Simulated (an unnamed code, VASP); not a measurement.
# MoS2 (2H-MoS2 5 layers, 2H (AA')) in two plane-wave programs, part 2 of 2

Aim: how closely do two programs agree when they are given the same cell, functional and k mesh? Of the first pair: The structure shown is the start of the unnamed-code relaxation below; VASP solves that cell, so the two are compared at the walk's first step.

VASP 6.6.1 and the unnamed code.

So far: Starting point; the unnamed code: relaxation, PBE with D3(BJ).

**3. VASP: single point, PBE with D3(BJ), start cell, pair 1**

Level of this step: PBE with D3(BJ), no spin polarisation; plane waves and PAW (S, Mo_sv) (VASP).

The same cell, functional, mesh and smearing now go to VASP, with its own data sets.

Lines of VASP's logs that name or quote its potential files are left out.

File INCAR:

```
SYSTEM = MoS2
PREC = Accurate
ENCUT = 400
EDIFF = 1E-06
NELM = 120
ISMEAR = -1
SIGMA = 0.05
LREAL = .FALSE.
ALGO = Normal
GGA = PE
IVDW = 12
NBANDS = 80
LASPH = .TRUE.
LORBIT = 11
LWAVE = .FALSE.
LCHARG = .FALSE.
ISIF = 2
LDIPOL = .TRUE.
IDIPOL = 3
DIPOL = 0.5 0.5 0.5
LVHAR = .TRUE.
GGA_COMPAT = .FALSE.
EFERMI = MIDGAP
NELMDL = -8
KPAR = 4
```

File POSCAR:

```
MoS2
1.0
    3.1800000000      0.0000000000      0.0000000000
   -1.5900000000      2.7539610000      0.0000000000
    0.0000000000      0.0000000000     87.6129890000
S Mo
10 5
Direct
    0.3333333333      0.6666666667      0.3384201400
    0.3333333333      0.6666666667      0.3756588877
    0.0000000000      0.0000000000      0.4099003859
    0.0000000000      0.0000000000      0.4471391223
    0.3333333333      0.6666666667      0.4813806204
    0.3333333333      0.6666666667      0.5186193682
    0.0000000000      0.0000000000      0.5528608663
    0.0000000000      0.0000000000      0.5900996141
    0.3333333333      0.6666666667      0.6243411123
    0.3333333333      0.6666666667      0.6615798600
    0.0000000000      0.0000000000      0.3570395139
    0.3333333333      0.6666666667      0.4285197598
    0.0000000000      0.0000000000      0.4999999943
    0.3333333333      0.6666666667      0.5714802402
    0.0000000000      0.0000000000      0.6429604861
```

File KPOINTS:

```
Automatic mesh
0
Gamma
12 12 1
0 0 0
```

The projector-augmented-wave data sets are S and Mo_sv (PBE family, release 64).

Run with:

```console
mpirun -np 4 vasp_std
```

Numbers of over 12 decimals in the logs are rounded to 6 here.

Log:

```text
[banner, memory and clock lines left out]
running    4 mpi-ranks, on    1 nodes
 distrk:  each k-point on    1 cores,    4 groups
 distr:  one band on    1 cores,    1 groups

 POSCAR found type information on POSCAR S Mo
 POSCAR found :  2 types and      15 ions
 LDA part: xc-table for (Slater+PW92), standard interpolation
|                                                                             |
|           W    W    AA    RRRRR   N    N  II  N    N   GGGG   !!!           |
|           W    W   A  A   R    R  NN   N  II  NN   N  G    G  !!!           |
|           W    W  A    A  R    R  N N  N  II  N N  N  G       !!!           |
|           W WW W  AAAAAA  RRRRR   N  N N  II  N  N N  G  GGG   !            |
|           WW  WW  A    A  R   R   N   NN  II  N   NN  G    G                |
|           W    W  A    A  R    R  N    N  II  N    N   GGGG   !!!           |
|                                                                             |
|     One of the lattice vectors is very long (>50 A), but AMIN is rather     |
|     large. This can spoil convergence since charge sloshing might occur     |
|     along the long lattice vector. If problems with convergence are         |
|     observed, try to decrease AMIN to a smaller value (e.g. 0.01).          |
|     Note: This warning only applies if the self-consistency cycle is        |
|     used.                                                                   |
|                                                                             |

 POSCAR, INCAR and KPOINTS ok, starting setup
 FFT: planning ... GRIDC
 FFT: planning ... GRID_SOFT
 FFT: planning ... GRID
 WAVECAR not read
 entering main loop
       N       E                     dE             d eps       ncg     rms          rms(c)
DAV:   1     0.967439415723E+03    0.96744E+03   -0.60314E+04  3968   0.109E+03
DAV:   2    -0.252513971841E+02   -0.99269E+03   -0.96935E+03  3904   0.288E+02
DAV:   3    -0.112959281929E+03   -0.87708E+02   -0.86201E+02  3480   0.775E+01
DAV:   4    -0.116396238455E+03   -0.34370E+01   -0.34056E+01  3968   0.147E+01
DAV:   5    -0.116508111838E+03   -0.11187E+00   -0.11140E+00  4216   0.256E+00
DAV:   6    -0.116511753169E+03   -0.36413E-02   -0.36354E-02  4024   0.431E-01
DAV:   7    -0.116511923998E+03   -0.17083E-03   -0.17050E-03  4184   0.827E-02
DAV:   8    -0.116511932403E+03   -0.84056E-05   -0.83982E-05  3584   0.138E-02    0.477E+01
DAV:   9    -0.111422147448E+03    0.50898E+01   -0.57112E+01  3240   0.258E+01    0.207E+01
DAV:  10    -0.110280748921E+03    0.11414E+01   -0.31495E+01  3320   0.193E+01    0.124E+01
DAV:  11    -0.108671486477E+03    0.16093E+01   -0.62289E+00  3504   0.883E+00    0.507E+00
DAV:  12    -0.108764716377E+03   -0.93230E-01   -0.78752E-01  3920   0.261E+00    0.280E+00
DAV:  13    -0.108680948731E+03    0.83768E-01   -0.33093E-01  3520   0.209E+00    0.710E-01
DAV:  14    -0.108682326093E+03   -0.13774E-02   -0.25916E-02  3944   0.527E-01    0.538E-01
[...]
DAV:  23    -0.108681384449E+03   -0.49401E-04   -0.27454E-06  2600   0.369E-03    0.683E-03
DAV:  24    -0.108681425655E+03   -0.41206E-04   -0.14617E-06  2328   0.305E-03    0.232E-03
DAV:  25    -0.108681439538E+03   -0.13883E-04   -0.23299E-07  2024   0.119E-03    0.187E-03
DAV:  26    -0.108681456661E+03   -0.17123E-04   -0.25927E-07  2096   0.832E-04    0.167E-03
DAV:  27    -0.108681468437E+03   -0.11776E-04   -0.13362E-07  1968   0.729E-04    0.856E-04
DAV:  28    -0.108681473478E+03   -0.50405E-05   -0.49927E-08  1832   0.474E-04    0.335E-04
DAV:  29    -0.108681475655E+03   -0.21769E-05   -0.18956E-08  1760   0.311E-04    0.399E-04
DAV:  30    -0.108681476560E+03   -0.90492E-06   -0.13052E-08  1848   0.262E-04
   1 F= -.11455759E+03 E0= -.11455758E+03  d E =-.254695E-05
```

From OUTCAR (step 3):

```text
ion  position               nearest neighbor table
   1  0.333  0.667  0.338-  11 2.46  11 2.46  11 2.46
   2  0.333  0.667  0.376-  11 2.46  11 2.46  11 2.46
   3  0.000  0.000  0.410-  12 2.46  12 2.46  12 2.46
   4  0.000  0.000  0.447-  12 2.46  12 2.46  12 2.46
   5  0.333  0.667  0.481-  13 2.46  13 2.46  13 2.46
   6  0.333  0.667  0.519-  13 2.46  13 2.46  13 2.46
   7  0.000  0.000  0.553-  14 2.46  14 2.46  14 2.46
   8  0.000  0.000  0.590-  14 2.46  14 2.46  14 2.46
   9  0.333  0.667  0.624-  15 2.46  15 2.46  15 2.46
  10  0.333  0.667  0.662-  15 2.46  15 2.46  15 2.46
  11  0.000  0.000  0.357-   2 2.46   2 2.46   1 2.46   1 2.46   2 2.46   1 2.46
  12  0.333  0.667  0.429-   4 2.46   4 2.46   4 2.46   3 2.46   3 2.46   3 2.46
  13  0.000  0.000  0.500-   5 2.46   6 2.46   5 2.46   6 2.46   5 2.46   6 2.46
  14  0.333  0.667  0.571-   8 2.46   7 2.46   8 2.46   7 2.46   8 2.46   7 2.46
  15  0.000  0.000  0.643-   9 2.46   9 2.46  10 2.46  10 2.46   9 2.46  10 2.46

  LATTYP: Found a hexagonal cell.
 ALAT       =     3.1800000000
 C/A-ratio  =    27.5512544025

 Subroutine GETGRP returns: Found 12 space group operations
 (whereof 12 operations were pure point group operations)

The static configuration has the point symmetry D_3h.

 Found     19 irreducible k-points:

   k-points           NKPTS =     19   k-points in BZ     NKDIM =     19   number of bands    NBANDS=     80

   dimension x,y,z NGX =    24 NGY =   24 NGZ =  576
   dimension x,y,z NGXF=    48 NGYF=   48 NGZF= 1152

   ENCUT  =  400.0 eV  29.40 Ry    5.42 a.u.   5.19  5.19142.87*2*pi/ulx,y,z

   NELECT =     130.0000    total number of electrons

 k-points in reciprocal lattice and weights: Automatic mesh
   0.00000000  0.00000000  0.00000000       0.007
   0.08333333 -0.00000000  0.00000000       0.042
   0.16666667 -0.00000000  0.00000000       0.042
   0.25000000  0.00000000  0.00000000       0.042
   0.33333333 -0.00000000  0.00000000       0.042
   0.41666667 -0.00000000  0.00000000       0.042
   0.50000000  0.00000000  0.00000000       0.021
   0.08333333  0.08333333  0.00000000       0.042
   0.16666667  0.08333333  0.00000000       0.083
[...]
0.33333333  0.25000000  0.00000000       0.083
   0.33333333  0.33333333  0.00000000       0.014

 dipolmoment           0.000000      0.000000      0.000019 electrons x Angstroem

 average (electrostatic) potential at core
       1 -92.6961       2 -92.7132       3 -92.7177       4 -92.7176       5 -92.7175
       6 -92.7174       7 -92.7172       8 -92.7173       9 -92.7128      10 -92.6957
      11 -83.0995      12 -83.1006      13 -83.1005      14 -83.1002      15 -83.0991

 E-fermi :  -0.5798

 k-point     1 :       0.0000    0.0000    0.0000
  band No.  band energies     occupation
    ...
     61      -1.9721      2.00000
     62      -1.6046      2.00000
     63      -1.3282      2.00000
     64      -1.1419      1.99997
     65      -1.0368      1.99979
     66       1.2542      0.00000
     67       1.2543      0.00000
     68       1.2545      0.00000
     69       1.2550      0.00000
     70       1.2585      0.00000
    ...

 k-point     2 :       0.0833   -0.0000    0.0000
  band No.  band energies     occupation
    ...
     61      -1.9543      2.00000
     62      -1.6218      2.00000
     63      -1.4093      2.00000
     64      -1.2719      2.00000
     65      -1.1976      1.99999
     66       1.0975      0.00000
     67       1.1066      0.00000
     68       1.1222      0.00000
     69       1.1375      0.00000
     70       1.1469      0.00000
    ...

 k-point     3 :       0.1667   -0.0000    0.0000
  band No.  band energies     occupation
    ...
     61      -2.0081      2.00000
     62      -1.8443      2.00000
     63      -1.7434      2.00000
     64      -1.6907      2.00000
     65      -1.6681      2.00000
     66       0.5293      0.00000
     67       0.5965      0.00000
     68       0.7000      0.00000
     69       0.8184      0.00000
     70       0.9207      0.00000
    ...

 Edisp (eV)   -5.87611

  Total     -11.36002   -11.36002   -22.17130     0.00000     0.00000     0.00000
  in kB     -23.72118   -23.72118   -46.29651     0.00000     0.00000     0.00000
  external pressure =      -31.25 kB  Pullay stress =        0.00 kB

  energy-cutoff  :      400.00
  volume of cell :      767.28
      direct lattice vectors                 reciprocal lattice vectors
     3.180000000  0.000000000  0.000000000     0.314465409  0.181556674  0.000000000
    -1.590000000  2.753961000  0.000000000     0.000000000  0.363113348  0.000000000
     0.000000000  0.000000000 87.612989000     0.000000000  0.000000000  0.011413833

 POSITION                                       TOTAL-FORCE (eV/Angst)
 -----------------------------------------------------------------------------------
     -0.00000      1.83597     29.65000         0.000000      0.000000      1.258194
     -0.00000      1.83597     32.91260         0.000000      0.000000     -1.237583
      0.00000      0.00000     35.91260        -0.000000     -0.000000      1.252780
      0.00000      0.00000     39.17520         0.000000      0.000000     -1.251268
     -0.00000      1.83597     42.17519        -0.000000      0.000000      1.251720
     -0.00000      1.83597     45.43779        -0.000000      0.000000     -1.251720
      0.00000      0.00000     48.43779         0.000000      0.000000      1.251268
      0.00000      0.00000     51.70039        -0.000000     -0.000000     -1.252780
     -0.00000      1.83597     54.70039         0.000000      0.000000      1.237583
     -0.00000      1.83597     57.96299         0.000000      0.000000     -1.258194
      0.00000      0.00000     31.28130        -0.000000      0.000000      0.024311
     -0.00000      1.83597     37.54390         0.000000     -0.000000      0.001524
      0.00000      0.00000     43.80649         0.000000      0.000000     -0.000000
     -0.00000      1.83597     50.06909        -0.000000     -0.000000     -0.001524
      0.00000      0.00000     56.33169        -0.000000      0.000000     -0.024311
 -----------------------------------------------------------------------------------
    total drift:                                0.000001      0.000001      0.003628

  FREE ENERGIE OF THE ION-ELECTRON SYSTEM (eV)
  ---------------------------------------------------
  free  energy   TOTEN  =      -114.5575862411 eV

  energy  without entropy=     -114.5575836941  energy(sigma->0) =     -114.55758497

 vacuum level on the upper side and lower side of the slab         4.443         4.442

 total charge
# of ion       s       p       d       tot
------------------------------------------
    1        1.365   2.308   0.000   3.673
    2        1.367   2.307   0.000   3.674
    3        1.367   2.306   0.000   3.673
    4        1.367   2.306   0.000   3.673
    5        1.367   2.306   0.000   3.673
    6        1.367   2.306   0.000   3.673
    7        1.367   2.306   0.000   3.673
    8        1.367   2.306   0.000   3.673
    9        1.367   2.307   0.000   3.674
   10        1.365   2.308   0.000   3.673
   11        2.275   6.198   3.859  12.333
   12        2.275   6.198   3.861  12.334
   13        2.275   6.198   3.861  12.334
   14        2.275   6.198   3.861  12.334
   15        2.275   6.198   3.859  12.333
--------------------------------------------------
tot         25.041  54.060  19.301  98.402

[... 3 further parts left out ...]
```

**4. Differences**

Known differences besides the potentials themselves: the unnamed code cuts the interaction across the vacuum, VASP repeats the sheet with a dipole correction (LDIPOL); the cutoff is 420 eV in the unnamed code and 400 eV in VASP. Total energies have different zeros and are not compared.

Forces on 8 of the 15 atoms, those with the largest forces and the largest differences (eV/Å; atoms numbered as in POSCAR):

```csv
atom,"unnamed code x, y, z","VASP x, y, z"
S1,"0.000, 0.000, 1.254","0.000, 0.000, 1.258"
S3,"0.000, 0.000, 1.248","0.000, 0.000, 1.253"
S4,"0.000, 0.000, -1.246","0.000, 0.000, -1.251"
S5,"0.000, 0.000, 1.247","0.000, 0.000, 1.252"
S6,"0.000, 0.000, -1.247","0.000, 0.000, -1.252"
S7,"0.000, 0.000, 1.246","0.000, 0.000, 1.251"
S8,"0.000, 0.000, -1.248","0.000, 0.000, -1.253"
S10,"0.000, 0.000, -1.254","0.000, 0.000, -1.258"
```

The forces differ by 2.3 meV/Å r.m.s., which is 0.4 % of the r.m.s. force of 0.589 eV/Å (both taken over all components). Where the cell holds vacuum, a pressure given here is an average over it and none of the material.

**5. The unnamed code: relaxation, PBE with D3(BJ)**

This run makes the geometry at which the two programs are then compared.

The structure compared here is the end of the unnamed-code relaxation.

This is the run of step 2 again, met here at its other cell.

**6. VASP: single point, PBE with D3(BJ), relaxed cell, pair 2**

The same cell, functional, mesh and smearing now go to VASP, with its own data sets.

INCAR is that of step 3.

File POSCAR:

```
MoS2
1.0
    3.1503371816      0.0000000000      0.0000000000
   -1.5751685908      2.7282720298      0.0000000000
    0.0000000000      0.0000000000     87.6129886932
S Mo
10 5
Direct
    0.3333333333      0.6666666667      0.3440069383
    0.3333333333      0.6666666667      0.3797812133
    0.0000000000      0.0000000000      0.4131258889
    0.0000000000      0.0000000000      0.4488639022
    0.3333333333      0.6666666667      0.4821315341
    0.3333333333      0.6666666667      0.5178684659
    0.0000000000      0.0000000000      0.5511360978
    0.0000000000      0.0000000000      0.5868741111
    0.3333333333      0.6666666667      0.6202187867
    0.3333333333      0.6666666667      0.6559930617
    0.0000000000      0.0000000000      0.3619032273
    0.3333333333      0.6666666667      0.4309952195
    0.0000000000      0.0000000000      0.5000000000
    0.3333333333      0.6666666667      0.5690047805
    0.0000000000      0.0000000000      0.6380967727
```

KPOINTS is that of step 3.

Run with:

```console
mpirun -np 4 vasp_std
```

Log:

```text
[banner, memory and clock lines left out]
running    4 mpi-ranks, on    1 nodes
[...]
LDA part: xc-table for (Slater+PW92), standard interpolation
 [... a notice as in an earlier step ...]

 POSCAR, INCAR and KPOINTS ok, starting setup
[...]
entering main loop
       N       E                     dE             d eps       ncg     rms          rms(c)
DAV:   1     0.991314063967E+03    0.99131E+03   -0.60565E+04  3952   0.109E+03
DAV:   2    -0.249176988760E+02   -0.10162E+04   -0.99322E+03  3928   0.292E+02
DAV:   3    -0.112691880223E+03   -0.87774E+02   -0.86093E+02  3472   0.780E+01
DAV:   4    -0.116060071102E+03   -0.33682E+01   -0.33386E+01  3976   0.146E+01
[...]
DAV:  28    -0.108924059237E+03   -0.34780E-05   -0.20626E-08  1856   0.374E-04    0.438E-04
DAV:  29    -0.108924062642E+03   -0.34052E-05   -0.78585E-08  1992   0.508E-04    0.369E-04
DAV:  30    -0.108924063231E+03   -0.58847E-06   -0.20823E-10  1784   0.224E-04
   1 F= -.11510836E+03 E0= -.11510836E+03  d E =-.610480E-05
```

OUTCAR, selected parts (step 6):

```text
 Edisp (eV)   -6.18430

  Total      -0.66052    -0.66052    -0.72899     0.00000     0.00000     0.00000
  in kB      -1.40534    -1.40534    -1.55103     0.00000     0.00000     0.00000
  external pressure =       -1.45 kB  Pullay stress =        0.00 kB

 POSITION                                       TOTAL-FORCE (eV/Angst)
 -----------------------------------------------------------------------------------
     -0.00000      1.81885     30.13948         0.000000      0.000000      0.007794
     -0.00000      1.81885     33.27377        -0.000000      0.000000     -0.008897
      0.00000      0.00000     36.19519        -0.000000     -0.000000      0.010367
      0.00000      0.00000     39.32631         0.000000     -0.000000     -0.010666
     -0.00000      1.81885     42.24098        -0.000000      0.000000      0.010883
     -0.00000      1.81885     45.37200        -0.000000      0.000000     -0.010883
      0.00000      0.00000     48.28668        -0.000000      0.000000      0.010666
      0.00000      0.00000     51.41779        -0.000000      0.000000     -0.010367
     -0.00000      1.81885     54.33922        -0.000000     -0.000000      0.008897
     -0.00000      1.81885     57.47351        -0.000000     -0.000000     -0.007794
      0.00000      0.00000     31.70742        -0.000000      0.000000     -0.000301
     -0.00000      1.81885     37.76078         0.000000      0.000000     -0.000089
      0.00000      0.00000     43.80649         0.000000      0.000000      0.000000
     -0.00000      1.81885     49.85221         0.000000      0.000000      0.000089
      0.00000      0.00000     55.90557        -0.000000     -0.000000      0.000301
 -----------------------------------------------------------------------------------
    total drift:                                0.000001     -0.000001     -0.000000

  FREE ENERGIE OF THE ION-ELECTRON SYSTEM (eV)
  ---------------------------------------------------
  free  energy   TOTEN  =      -115.1083649591 eV

  energy  without entropy=     -115.1083588543  energy(sigma->0) =     -115.10836191

[... 1 part as in an earlier step ...]

[... 2 further parts left out ...]
[key lines of the parts left out:]
E-fermi :  -0.2971
```

**7. Comparison**

The two programs side by side:

```csv
quantity,unnamed code,VASP,difference
gap on the k mesh (eV),0.877,0.892,-0.015
```

The largest component of a force difference here is 11 meV/Å. A gap on the mesh is an upper bound, since the band edges may lie between its points. Where the cell holds vacuum, a pressure given here is an average over it and none of the material.

**8. Outcome**

```yaml
r_m_s_force_difference_single_point_pbe_with_d3_bj_start_cell_pair_1: 0.40 % of the r.m.s. force
difference_in_gap_on_the_k_mesh_single_point_pbe_with_d3_bj_relaxed_cell_pair_2: -0.015 eV
```

In words: The difference in gap on the k mesh is -0.015 eV (single point, PBE with D3(BJ), relaxed cell, pair 2), within the 0.08 eV picked in this series as the mark of a large difference. Such differences can come from data sets, numerical settings and the points named under the comparisons, not from the functional's error against experiment.

[Lines on the potential files, build, host, timing and source positions are cut from VASP's logs without a mark.]

[Logs are printed without paths, hosts, clocks, repeated set-up lines and the standing remarks that a program may print on its own settings, such as how far it seeks lower states.]

[Hosts, paths, dates, database ids (printed as entryN), source tags and the programs' standing remarks are cut or masked in the printed files.]

[VASP runs that did not converge can be left out without a line of their own.]
